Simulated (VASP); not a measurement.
Calculation: PBE GGA, VASP's PBE PAW potentials (set 64) (plane waves; VASP).

VASP ran on this input.

POSCAR:
```
CdSiP2
1
   -2.6974450000     2.6974450000     5.3158380000
    2.6974450000    -2.6974450000     5.3158380000
    2.6974450000     2.6974450000    -5.3158380000
Cd Si P
2 2 4
Direct
  0.7500000000   0.2500000000   0.5000000000
  0.0000000000   0.0000000000   0.0000000000
  0.2500000000   0.7500000000   0.5000000000
  0.5000000000   0.5000000000   0.0000000000
  0.1324000000   0.1250000000   0.5074000000
  0.6176000000   0.6250000000   0.4926000000
  0.3750000000   0.8676000000   0.9926000000
  0.8750000000   0.3824000000   0.0074000000
```

**KPOINTS**
```
Automatic mesh
0
Gamma
5 5 5
0 0 0
```

INCAR:
```
ALGO = Normal
GGA = PE
LASPH = .TRUE.   # aspherical one-centre terms
ENCUT = 300   # plane-wave cut-off (eV)
EDIFF = 1E-6
LMAXMIX = 4   # l cut-off of mixed one-centre charges
NELM = 100   # most electronic steps
SIGMA = 0.136   # width (eV)
ISIF = 2   # forces and stress, cell fixed
LCHARG = .FALSE.
ISMEAR = 0   # Gaussian
PREC = Accurate
LREAL = .FALSE.
SYSTEM = CdSiP2
LWAVE = .FALSE.
```

POTCAR, in this order: Cd Si P (PBE.64 set). Program: vasp_std.

Output

OSZICAR:
```
       N       E                     dE             d eps       ncg     rms          rms(c)
DAV:   1     0.207121985661E+03    0.20712E+03   -0.18047E+04  1116   0.972E+02
DAV:   2    -0.236793409355E+02   -0.23080E+03   -0.22640E+03  1266   0.258E+02
DAV:   3    -0.352245398893E+02   -0.11545E+02   -0.11496E+02  1369   0.577E+01
DAV:   4    -0.353808120117E+02   -0.15627E+00   -0.15612E+00  1313   0.689E+00
DAV:   5    -0.353844306647E+02   -0.36187E-02   -0.36176E-02  1409   0.905E-01    0.178E+01
DAV:   6    -0.339331324732E+02    0.14513E+01   -0.37943E+00  1324   0.224E+01    0.129E+01
DAV:   7    -0.338171325978E+02    0.11600E+00   -0.19603E+00  1340   0.713E+00    0.467E+00
DAV:   8    -0.338023319181E+02    0.14801E-01   -0.20083E-01  1291   0.478E+00    0.122E+00
DAV:   9    -0.338015243431E+02    0.80757E-03   -0.22458E-02  1354   0.180E+00    0.323E-01
DAV:  10    -0.338014391841E+02    0.85159E-04   -0.29629E-03  1298   0.407E-01    0.882E-02
DAV:  11    -0.338015815989E+02   -0.14241E-03   -0.10042E-03  1377   0.275E-01    0.709E-02
DAV:  12    -0.338015622872E+02    0.19312E-04   -0.24595E-04  1321   0.182E-01    0.421E-02
DAV:  13    -0.338015797950E+02   -0.17508E-04   -0.26657E-05  1326   0.425E-02    0.227E-02
DAV:  14    -0.338015778334E+02    0.19616E-05   -0.12943E-05  1334   0.436E-02    0.242E-03
DAV:  15    -0.338015780398E+02   -0.20639E-06   -0.22536E-06   840   0.106E-02
   1 F= -.33801578E+02 E0= -.33801578E+02  d E =-.979398E-10
```

### OUTCAR
```
------------------------ aborting loop because EDIFF is reached ----------------------------------------
  FORCE on cell =-STRESS in cart. coord.  units (eV):
  Direction    XX          YY          ZZ          XY          YZ          ZX
  --------------------------------------------------------------------------------------
  Total       12.1141620     12.1141620     10.9220870      0.0000000      0.0000000     -0.0000000
  in kB      125.4489505    125.4489505    113.1043450      0.0000000      0.0000000     -0.0000000
  external PRESSURE =     121.3340820 kB  Pullay stress =       0.0000000 kB
  volume of cell :      154.72
      direct lattice vectors                 reciprocal lattice vectors
    -2.697445000  2.697445000  5.315838000     0.000000000  0.185360591  0.094058547
     2.697445000 -2.697445000  5.315838000     0.185360591  0.000000000  0.094058547
     2.697445000  2.697445000 -5.315838000     0.185360591  0.185360591  0.000000000
  FREE ENERGIE OF THE ION-ELECTRON SYSTEM (eV)
  ---------------------------------------------------
  free  energy   TOTEN  =       -33.8015780398 eV

  energy  without entropy=      -33.8015780397  energy(sigma->0) =      -33.80157804
```
(Selected blocks of OUTCAR.)

At this cut-off the stress carries a Pulay error, which pulls relaxed volumes low.

The structure was generated: CdSiP2 was put into an ordered model structure, which need not be its known phase. The cell was not relaxed at this level, and its volume differs by -5.9 % from the start's.
